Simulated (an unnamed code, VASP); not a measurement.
# Cross-check of W (W wire along [111], 7 atoms a period) between VASP and the unnamed code

Wanted: the spread between two codes on one cell, functional and k mesh. Of the first pair: The structure shown is the start of the unnamed-code relaxation below; VASP solves that cell, so the two are compared at the walk's first step.

Calculated with the unnamed code; plane waves, with VASP 6.6.1 beside it; PBE.

## 1. Set-up

The cell holds 7 atoms: 7 W. Cell: a = 11.283 Å, b = 11.977 Å, c = 2.745 Å, α = 90.0°, β = 90.0°, γ = 90.0°. Vacuum lies along a and b. The structure's axis is c.

As a file:

```cif
data_structure
_symmetry_space_group_name_H-M 'P 1'
_symmetry_Int_Tables_number 1
_cell_length_a 11.2830
_cell_length_b 11.9770
_cell_length_c 2.7453
_cell_angle_alpha 90.000
_cell_angle_beta 90.000
_cell_angle_gamma 90.000
_cell_volume 370.99
loop_
_atom_site_label
_atom_site_type_symbol
_atom_site_fract_x
_atom_site_fract_y
_atom_site_fract_z
_atom_site_occupancy
W1 W 0.50000 0.49998 0.00000 1
W2 W 0.30134 0.39193 0.33333 1
W3 W 0.50000 0.71609 0.33333 1
W4 W 0.69867 0.39193 0.33333 1
W5 W 0.30134 0.60804 0.66667 1
W6 W 0.50000 0.28388 0.66667 1
W7 W 0.69867 0.60804 0.66667 1
```

## 2. The unnamed code: relaxation, PBE

The unnamed code runs on its PAW soft_1 files.

The two programs are compared at the cell with which this relaxation starts, whose forces are those of its first step.

Input file input.yaml:

```yaml
crystal:
  lattice:
    - [11.283, 0.0, 0.0]
    - [0.0, 11.977, 0.0]
    - [0.0, 0.0, 2.74530053]
  atoms:
    - { symbol: W, position: [0.500002526, 0.499982814, 0.0] }
    - { symbol: W, position: [0.301338297, 0.391930123, 0.333333333] }
    - { symbol: W, position: [0.500002526, 0.716088196, 0.333333333] }
    - { symbol: W, position: [0.698666755, 0.391930123, 0.333333333] }
    - { symbol: W, position: [0.301338297, 0.608035505, 0.666666667] }
    - { symbol: W, position: [0.500002526, 0.283877432, 0.666666667] }
    - { symbol: W, position: [0.698666755, 0.608035505, 0.666666667] }
kpoints:
  mp_grid: { grid: [1, 1, 30] }
scf:
  occupations: { method: fermi_dirac, width: 0.05 }
hamiltonian:
  xc: pbe
  pseudopotentials: { kind: paw, paw: { folder: soft_1 } }
relax:
  cell: { fix: [a, b, alpha, beta, gamma] }
  max_steps: 45
  f_tol: 0.03
```

Started as:

```
> dft run input.yaml --threads 4 --pin off --max-ram 16384MiB --backend cpu --events-out ev --progress --plain --runs-dir out
```

Numbers of over 12 decimals in the logs are rounded to 6 here.

What it wrote:

```text
Engine: dft, aarch64-unknown-linux-gnu
Pseudopotentials: kind: paw
Pseudopotential: W, paw, valence charge 14, recommended cutoff 420 eV (normal), soft_1/W.paw
Functional definition: PBE
  parameter kappa = 0.804
  parameter beta = 0.066725
  exchange = pbe_x(kappa = kappa, mu = beta*pi^2/3)
  correlation = pbe_c(beta = beta)
Crystal: 7 atoms, lattice volume = 370.990 Å³
Basis set: ecut = 420 eV, 7273 PW (Γ), exchange–correlation on 160×162×40 points (8 copies of the dense FFT grid, shifted against one another)
Bands: 59, of which v1, the nominal top of the filled ones, is band 49 counted from 1 (48 counted from 0)
Symmetry: 4 space group operations
Space group: P2/m (ITA 10), of the structure as read, at distance tolerance 7.2e-5 Å
k-points: 16 of 30
Non-local potential: W, projectors of the file, l = 0: 3, l = 1: 2, l = 2: 2, l = 3: 1
PAW form: soft (Blöchl's): semilocal exchange-correlation on the pseudo side does not see the compensation charge
PAW one-centre angular grid: W, 590 points (default); XC on 64 Gauss nodes
Initial density: superposition of atomic densities (neutral atoms: chi_scale 0, normalization atom)
Initial wavefunctions: pseudopotential atomic-orbital guess
Functional: x = pbe(κ = 0.804, μ = 0.219515), c = pbe(β = 0.066725)
SCF iter   1: F=—  HF=-72692.279126 eV  |F-HF|=—  |Δ(HF+E_count)|=         —  Δρ=4.37e-2  dr2=3.11e1  ethr=3.10e-3  ⟨swp⟩=9.1  Hψ=4066  notcnv=0
preconditioner: auto → LDOS  [metal: Δε(μ)=0.031 eV  Ē_g=4.187 eV  σ=0.050 eV  W_gap=0.15  n_scr=50 (ndim 8)  ℏωp=12.5 eV  f_vac=0.500  D(μ)=9.21/eV (n_scr^D=46)  β→1.0]
SCF iter   2: F=—  HF=-72690.051955 eV  |F-HF|=—  |Δ(HF+E_count)|=    2.23e0  Δρ=3.74e-2  dr2=2.69e1  ethr=3.10e-3  ⟨swp⟩=4.9  Hψ=2681  notcnv=0
SCF iter   3: F=—  HF=-72686.953573 eV  |F-HF|=—  |Δ(HF+E_count)|=    3.10e0  Δρ=6.94e-3  dr2=9.65e-1  ethr=3.10e-3  ⟨swp⟩=4.2  Hψ=2319  notcnv=0  defer=7
SCF iter   4: F=—  HF=-72686.851060 eV  |F-HF|=—  |Δ(HF+E_count)|=   1.03e-1  Δρ=1.97e-3  dr2=6.21e-2  ethr=9.85e-4  ⟨swp⟩=2.5  Hψ=1440  notcnv=0  defer=6
SCF iter   5: F=—  HF=-72686.845357 eV  |F-HF|=—  |Δ(HF+E_count)|=   5.70e-3  Δρ=6.31e-4  dr2=3.74e-3  ethr=6.34e-5  ⟨swp⟩=3.6  Hψ=1632  notcnv=0  defer=6
SCF iter   6: F=—  HF=-72686.845063 eV  |F-HF|=—  |Δ(HF+E_count)|=   2.94e-4  Δρ=2.00e-4  dr2=5.30e-4  ethr=3.82e-6  ⟨swp⟩=2.7  Hψ=1522  notcnv=0  defer=5
SCF iter   7: F=—  HF=-72686.845124 eV  |F-HF|=—  |Δ(HF+E_count)|=   6.10e-5  Δρ=7.79e-5  dr2=6.33e-5  ethr=5.41e-7  ⟨swp⟩=2.4  Hψ=1291  notcnv=0  defer=5
SCF iter   8: F=—  HF=-72686.845060 eV  |F-HF|=—  |Δ(HF+E_count)|=   6.44e-5  Δρ=2.49e-5  dr2=4.47e-6  ethr=6.46e-8  ⟨swp⟩=2.2  Hψ=1307  notcnv=0  defer=5
SCF iter   9: F=—  HF=-72686.845061 eV  |F-HF|=—  |Δ(HF+E_count)|=   1.21e-6  Δρ=7.40e-6  dr2=5.75e-7  ethr=4.56e-9  ⟨swp⟩=3.4  Hψ=1643  notcnv=0  defer=5
SCF iter  10: F=-72686.845061 eV  HF=-72686.845061 eV  |F-HF|=3.68e-9  |Δ(HF+E_count)|=   6.59e-8  Δρ=2.10e-6  dr2=3.39e-8  ethr=1.02e-10  ⟨swp⟩=5.8  Hψ=3530  notcnv=0
SCF 1 converged in 10 iterations: F = -72686.845061 eV  dr2 = 3.39e-8
  greatest PAW one-centre occupation: 0.999 electrons in one spin orbital (limit 2), on the W atom at site 0 (counted from 0), in its partial waves of l = 0
relax step   1: F+E_penalty+E_count = -72686.84506085 eV  Δ(F+E_penalty+E_count) = +0.000e0 eV  max|allowed force component| = 1.851e0 eV/Å  Δτ_max = 0.0000 Å  P = -6.977 GPa  Ω = 370.990 Å³  fix = [a, b, alpha, beta, gamma]  reactions: a -6.339, b -6.259 GPa; alpha -0.033 GPa/rad  (10 SCF iters, dr2 threshold 1.00e-7 eV, accepted)
[...]
relax step   4: F+E_penalty+E_count = -72687.85697383 eV  Δ(F+E_penalty+E_count) = -1.944e-2 eV  max|allowed force component| = 5.902e-2 eV/Å  Δτ_max = 0.0185 Å  P = -0.152 GPa  Ω = 360.951 Å³  energy of the carried Pulay correction = +1.457e-3 eV  fix = [a, b, alpha, beta, gamma]  reactions: a -0.354, b -0.305 GPa; alpha +0.022 GPa/rad  (6 SCF iters, dr2 threshold 7.00e-7 eV, accepted)
[...]
relax step   5: F+E_penalty+E_count = -72687.85857850 eV  Δ(F+E_penalty+E_count) = -1.605e-3 eV  max|allowed force component| = 1.109e-2 eV/Å  Δτ_max = 0.0086 Å  P = +0.002 GPa  Ω = 361.416 Å³  energy of the carried Pulay correction = +1.389e-3 eV  fix = [a, b, alpha, beta, gamma]  reactions: a -0.153, b -0.078 GPa; alpha +0.053 GPa/rad  (6 SCF iters, dr2 threshold 2.18e-7 eV, accepted)
[...]
relax step   6: F+E_penalty+E_count = -72687.85898370 eV  Δ(F+E_penalty+E_count) = -4.052e-4 eV  max|allowed force component| = 2.084e-2 eV/Å  Δτ_max = 0.0068 Å  P = -0.097 GPa  Ω = 362.331 Å³  energy of the carried Pulay correction = +1.255e-3 eV  fix = [a, b, alpha, beta, gamma]  reactions: a -0.126, b -0.125 GPa; alpha -0.006 GPa/rad  (6 SCF iters, dr2 threshold 1.42e-7 eV, accepted)
[...]
relax step   7: F+E_penalty+E_count = -72687.85773746 eV  Δ(F+E_penalty+E_count) = +1.246e-3 eV  max|allowed force component| = 2.081e-2 eV/Å  Δτ_max = 0.0000 Å  P = -0.096 GPa  Ω = 362.331 Å³  fix = [a, b, alpha, beta, gamma]  reactions: a -0.123, b -0.123 GPa; alpha -0.006 GPa/rad  stress off target by 4.21e-2 GPa on what of the cell is left free  SCF on the basis re-selected at this cell (its energy is not comparable with the rows above)  (6 SCF iters)
basis re-selected at this cell: Δ(F+E_penalty+E_count) = +1.246e-3 eV, ΔP = +0.001 GPa vs the last step (what re-selecting the basis moved, of the pressure what is left beyond the Pulay correction that the steps carried, after the strain that the cell walked since its last selection, with what the two solves' SCF thresholds leave and, on support functions, any second-order correction that the steps lacked; it is no measure of the basis error at this ecutwfc). The dense FFT grid was sized anew with the basis: this SCF ran on 80×81×18 points, the steps before it on 80×81×20, so part of this shift can come from that change (see relax.cell in the input reference). [rest of the remark cut]
SCF converged after 6 iterations
Free energy (F): -72687.857737 eV
Harris-Foulkes:  -72687.857737 eV  (|F-HF|=5.82e-11)
Internal energy: -72687.763442 eV  (E = F + TS)
E sigma→0 (E₀):  -72687.810590 eV
Entropy (-TS):   -0.094295 eV (-13.471 meV/atom)
Fermi energy:    4.001638 eV
--- Per-component energies (eV) ---
  E_band       = -2347.840037
  E_kinetic    = 2950.112665
  E_local      = -36012.016172  (includes V_loc(G=0)·N_el)
  E_nonlocal   = -170.112616
  E_hartree    = 16814.197141
  E_xc         = -1862.642330
  E_vxc        = -1603.946210  (∫ρ·V_xc dr)
  E_paw        = -60046.625201  (= ΣΔE_a)
  E_vpaw       = -1140.273088  (= ΣTr[D̂ρ^β])
  E_aug_tail   = 0.001052  (compensation charges beyond the density's cutoff)
  E_ewald      = 5639.322017
  E_smearing   = -0.094295  (= −TS)
  E_closure    = -0.000000  (closes the sum)
  Σ components = -72687.857737   (vs F -72687.857737, Δ=0.00e0)
--- Forces (eV/Å), atoms counted from 1 ---
  atom   1  W      0.00000000     0.00000000     0.00000000
  atom   2  W     -0.00631688     0.00064346     0.00288494
  atom   3  W      0.00000000    -0.00843144     0.02081310
  atom   4  W      0.00631688     0.00064346     0.00288494
  atom   5  W     -0.00631688    -0.00064346    -0.00288494
  atom   6  W      0.00000000     0.00843144    -0.02081310
  atom   7  W      0.00631688    -0.00064346    -0.00288494
  max |Σ_I F_I| component: 1.73e-18 eV/Å
--- Stress (GPa, compression-positive) ---
       -0.123345       0.000000       0.000000
        0.000000      -0.123089       0.006295
        0.000000       0.006295      -0.042080
  P = ⅓ Tr σ = -0.0962 GPa (-0.962 kbar)
--- Relaxed structure (6 steps of the walk, 6 accepted, 1 SCFs on fresh bases) ---
  F+E_penalty+E_count = -72687.85773746 eV   max|allowed force component| = 2.081e-2 eV/Å   (the final SCF, on the basis selected at the relaxed cell)
  cell:  # Å, volume = 362.3314 Å³
    - [11.283, 0.0, 0.0]
    - [0.0, 11.977, 0]
    - [0.0, 0, 2.681225]
  atoms:
    - { symbol: W, position: [0.500002526, 0.499982814, 1.7489767372989125e-18] }
    - { symbol: W, position: [0.309382, 0.396274, 0.364581] }
    - { symbol: W, position: [0.500002526, 0.707473, 0.365239] }
    - { symbol: W, position: [0.690623, 0.396274, 0.364581] }
    - { symbol: W, position: [0.309382, 0.603692, 0.635419] }
    - { symbol: W, position: [0.500002526, 0.292493, 0.634761] }
    - { symbol: W, position: [0.690623, 0.603692, 0.635419] }
```

Wall time 48 s (4 threads of Arm Neoverse V1, shared host); peak memory 0.93 GiB.

## 3. VASP: single point, PBE, start cell, pair 1

The same cell, functional, mesh and smearing now go to VASP, with its own data sets.

Lines of VASP's logs that name or quote its potential files are left out.

Input file INCAR:

```
SYSTEM = W
PREC = Accurate
ENCUT = 520
EDIFF = 1E-06
NELM = 120
ISMEAR = -1
SIGMA = 0.05
LREAL = .FALSE.
ALGO = Normal
GGA = PE
NBANDS = 28
LASPH = .TRUE.
LORBIT = 11
LWAVE = .FALSE.
LCHARG = .FALSE.
ISIF = 2
GGA_COMPAT = .FALSE.
KPAR = 2
```

Input file POSCAR:

```
W
1.0
   11.2830000000      0.0000000000      0.0000000000
    0.0000000000     11.9770000000      0.0000000000
    0.0000000000      0.0000000000      2.7453010000
W
7
Direct
    0.5000025702      0.4999828004      0.0000000000
    0.3013382966      0.3919301161      0.3333332119
    0.5000025702      0.7160881690      0.3333332119
    0.6986667553      0.3919301161      0.3333332119
    0.3013382966      0.6080354847      0.6666664238
    0.5000025702      0.2838774317      0.6666664238
    0.6986667553      0.6080354847      0.6666664238
```

Input file KPOINTS:

```
Automatic mesh
0
Gamma
1 1 30
0 0 0
```

The projector-augmented-wave data sets are W (PBE family, release 64).

Started as:

```
> mpirun -np 2 vasp_std
```

What it wrote:

```text
[banner, memory and clock lines left out]
running    2 mpi-ranks, on    1 nodes
 distrk:  each k-point on    1 cores,    2 groups
 distr:  one band on    1 cores,    1 groups

 POSCAR found type information on POSCAR W
 POSCAR found :  1 types and       7 ions
 LDA part: xc-table for (Slater+PW92), standard interpolation
 POSCAR, INCAR and KPOINTS ok, starting setup
 FFT: planning ... GRIDC
 FFT: planning ... GRID_SOFT
 FFT: planning ... GRID
 WAVECAR not read
 entering main loop
       N       E                     dE             d eps       ncg     rms          rms(c)
DAV:   1     0.183624761777E+03    0.18362E+03   -0.14546E+04   896   0.115E+03
DAV:   2    -0.499211426291E+02   -0.23355E+03   -0.22271E+03  1328   0.215E+02
DAV:   3    -0.806358077431E+02   -0.30715E+02   -0.29456E+02  1216   0.755E+01
DAV:   4    -0.827626059653E+02   -0.21268E+01   -0.20752E+01  1496   0.178E+01
DAV:   5    -0.828451015080E+02   -0.82496E-01   -0.81104E-01  1448   0.349E+00    0.394E+01
DAV:   6    -0.777000688538E+02    0.51450E+01   -0.18083E+01  1276   0.158E+01    0.195E+01
DAV:   7    -0.771307207030E+02    0.56935E+00   -0.12736E+01  1492   0.156E+01    0.675E+00
DAV:   8    -0.763261631073E+02    0.80456E+00   -0.80968E+00  1496   0.114E+01    0.145E+00
DAV:   9    -0.763456980829E+02   -0.19535E-01   -0.64751E-01  1316   0.366E+00    0.109E+00
DAV:  10    -0.763287581984E+02    0.16940E-01   -0.26736E-01  1512   0.188E+00    0.610E-01
DAV:  11    -0.763215600840E+02    0.71981E-02   -0.36642E-02  1360   0.831E-01    0.262E-01
DAV:  12    -0.763217538988E+02   -0.19381E-03   -0.74126E-03  1456   0.327E-01    0.923E-02
DAV:  13    -0.763223140694E+02   -0.56017E-03   -0.15132E-03  1472   0.157E-01    0.521E-02
DAV:  14    -0.763231214150E+02   -0.80735E-03   -0.68285E-04  1104   0.116E-01    0.290E-02
DAV:  15    -0.763237242616E+02   -0.60285E-03   -0.34496E-04  1236   0.841E-02    0.201E-02
DAV:  16    -0.763240512144E+02   -0.32695E-03   -0.12044E-04  1188   0.567E-02    0.156E-02
DAV:  17    -0.763242076903E+02   -0.15648E-03   -0.54461E-05  1088   0.361E-02    0.697E-03
DAV:  18    -0.763242582139E+02   -0.50524E-04   -0.35625E-05  1344   0.288E-02    0.683E-03
DAV:  19    -0.763242680269E+02   -0.98130E-05   -0.11593E-05  1124   0.153E-02    0.239E-03
DAV:  20    -0.763242679966E+02    0.30281E-07   -0.19298E-06   800   0.564E-03
   1 F= -.76324268E+02 E0= -.76276614E+02  d E =-.953085E-01
```

From OUTCAR (step 3):

```text
ion  position               nearest neighbor table
   1  0.500  0.500  0.000-   4 2.75   3 2.75   7 2.75   6 2.75   2 2.75   5 2.75   7 3.17   6 3.17
                             4 3.17   5 3.17   3 3.17   2 3.17
   2  0.301  0.392  0.333-   5 2.75   1 2.75   6 2.75   5 3.17   1 3.17   6 3.17
   3  0.500  0.716  0.333-   7 2.75   1 2.75   5 2.75   7 3.17   1 3.17   5 3.17
   4  0.699  0.392  0.333-   1 2.75   6 2.75   7 2.75   1 3.17   6 3.17   7 3.17
   5  0.301  0.608  0.667-   2 2.75   3 2.75   1 2.75   1 3.17   2 3.17   3 3.17
   6  0.500  0.284  0.667-   4 2.75   1 2.75   2 2.75   1 3.17   4 3.17   2 3.17
   7  0.699  0.608  0.667-   3 2.75   4 2.75   1 2.75   1 3.17   3 3.17   4 3.17

  LATTYP: Found a simple orthorhombic cell.
 ALAT       =     2.7453010000
 B/A-ratio  =     4.1099318435
 C/A-ratio  =     4.3627274386

 Subroutine GETGRP returns: Found  4 space group operations
 (whereof  2 operations were pure point group operations)

The static configuration has the point symmetry C_1h.
 The point group associated with its full space group is C_2h.

 Found     16 irreducible k-points:

   k-points           NKPTS =     16   k-points in BZ     NKDIM =     16   number of bands    NBANDS=     28

   dimension x,y,z NGX =    84 NGY =   90 NGZ =   20
   dimension x,y,z NGXF=   168 NGYF=  180 NGZF=   40

   ENCUT  =  520.0 eV  38.22 Ry    6.18 a.u.  20.98 22.27  5.10*2*pi/ulx,y,z

   NELECT =      42.0000    total number of electrons

 k-points in reciprocal lattice and weights: Automatic mesh
   0.00000000  0.00000000  0.00000000       0.033
   0.00000000  0.00000000  0.03333333       0.067
   0.00000000  0.00000000  0.06666667       0.067
   0.00000000  0.00000000  0.10000000       0.067
   0.00000000  0.00000000  0.13333333       0.067
   0.00000000  0.00000000  0.16666667       0.067
   0.00000000  0.00000000  0.20000000       0.067
   0.00000000  0.00000000  0.23333333       0.067
   0.00000000  0.00000000  0.26666667       0.067
[...]
0.00000000  0.00000000  0.46666667       0.067
   0.00000000  0.00000000  0.50000000       0.033

 average (electrostatic) potential at core
       1 -46.6924       2 -46.2580       3 -46.2588       4 -46.2593       5 -46.2577
       6 -46.2591       7 -46.2590

 E-fermi :  -0.5951

 k-point     1 :       0.0000    0.0000    0.0000
  band No.  band energies     occupation
    ...
     17      -1.5271      2.00000
     18      -1.4129      2.00000
     19      -1.0495      1.99977
     20      -1.0391      1.99972
     21      -0.6474      1.47970
     22      -0.3995      0.03920
     23      -0.3647      0.01976
     24      -0.2808      0.00371
     25       0.3441      0.00000
     26       0.4912      0.00000
    ...

 k-point     2 :       0.0000    0.0000    0.0333
  band No.  band energies     occupation
    ...
     17      -1.5244      2.00000
     18      -1.4126      2.00000
     19      -1.0701      1.99985
     20      -1.0602      1.99982
     21      -0.6567      1.54805
     22      -0.4240      0.06318
     23      -0.3852      0.02960
     24      -0.2832      0.00390
     25       0.3325      0.00000
     26       0.3796      0.00000
    ...

 k-point     3 :       0.0000    0.0000    0.0667
  band No.  band energies     occupation
    ...
     17      -1.5165      2.00000
     18      -1.4125      2.00000
     19      -1.1297      1.99995
     20      -1.1212      1.99995
     21      -0.6856      1.71879
     22      -0.4911      0.22218
     23      -0.4460      0.09641
     24      -0.2915      0.00460
     25       0.0928      0.00000
     26       0.2914      0.00000
    ...

  Total      -16.4097282    -16.2262041    -21.6247041      0.0000000      0.0746664      0.0000000
  in kB      -70.8678675    -70.0752911    -93.3895216      0.0000000      0.3224581      0.0000000
  external PRESSURE =     -78.1108934 kB  Pullay stress =       0.0000000 kB

  energy-cutoff  :      520.00
  volume of cell :      370.99
      direct lattice vectors                 reciprocal lattice vectors
    11.283000000  0.000000000  0.000000000     0.088628911  0.000000000  0.000000000
     0.000000000 11.977000000  0.000000000     0.000000000  0.083493362  0.000000000
     0.000000000  0.000000000  2.745301000     0.000000000  0.000000000  0.364258783

 POSITION                                       TOTAL-FORCE (eV/Angst)
 -----------------------------------------------------------------------------------
      5.64153      5.98829      0.00000         0.000000      0.000000      0.000000
      3.40000      4.69415      0.91510         1.775334      1.019567      0.554255
      5.64153      8.57659      0.91510         0.000000     -2.066981      0.590376
      7.88306      4.69415      0.91510        -1.775334      1.019567      0.554255
      3.40000      7.28244      1.83020         1.775334     -1.019567     -0.554255
      5.64153      3.40000      1.83020         0.000000      2.066981     -0.590376
      7.88306      7.28244      1.83020        -1.775334     -1.019567     -0.554255
 -----------------------------------------------------------------------------------
    total drift:                               -0.012959      0.003962      0.000286

  FREE ENERGIE OF THE ION-ELECTRON SYSTEM (eV)
  ---------------------------------------------------
  free  energy   TOTEN  =       -76.3242679966 eV

  energy  without entropy=      -76.2289594785  energy(sigma->0) =      -76.27661374

 total charge
# of ion       s       p       d       tot
------------------------------------------
    1        0.669   0.680   4.080   5.429
    2        0.675   0.407   3.996   5.078
    3        0.674   0.407   3.999   5.080
    4        0.675   0.407   3.996   5.078
    5        0.675   0.407   3.996   5.078
    6        0.674   0.407   3.999   5.080
    7        0.675   0.407   3.996   5.078
--------------------------------------------------
tot          4.714   3.120  28.064  35.898

[... 3 further parts left out ...]
```

The data set W keeps the semicore shell frozen, which is cheaper and a little less accurate.

(Continued in part 2 of 2.)

[Lines on the potential files, build, host, timing and source positions are cut from VASP's logs without a mark.]

[Logs are printed without paths, hosts, clocks, repeated set-up lines and the standing remarks that a program may print on its own settings, such as how far it seeks lower states.]

[Hosts, paths, dates, database ids (printed as entryN), source tags and the programs' standing remarks are cut or masked in the printed files.]

[VASP runs that did not converge can be left out without a line of their own.]
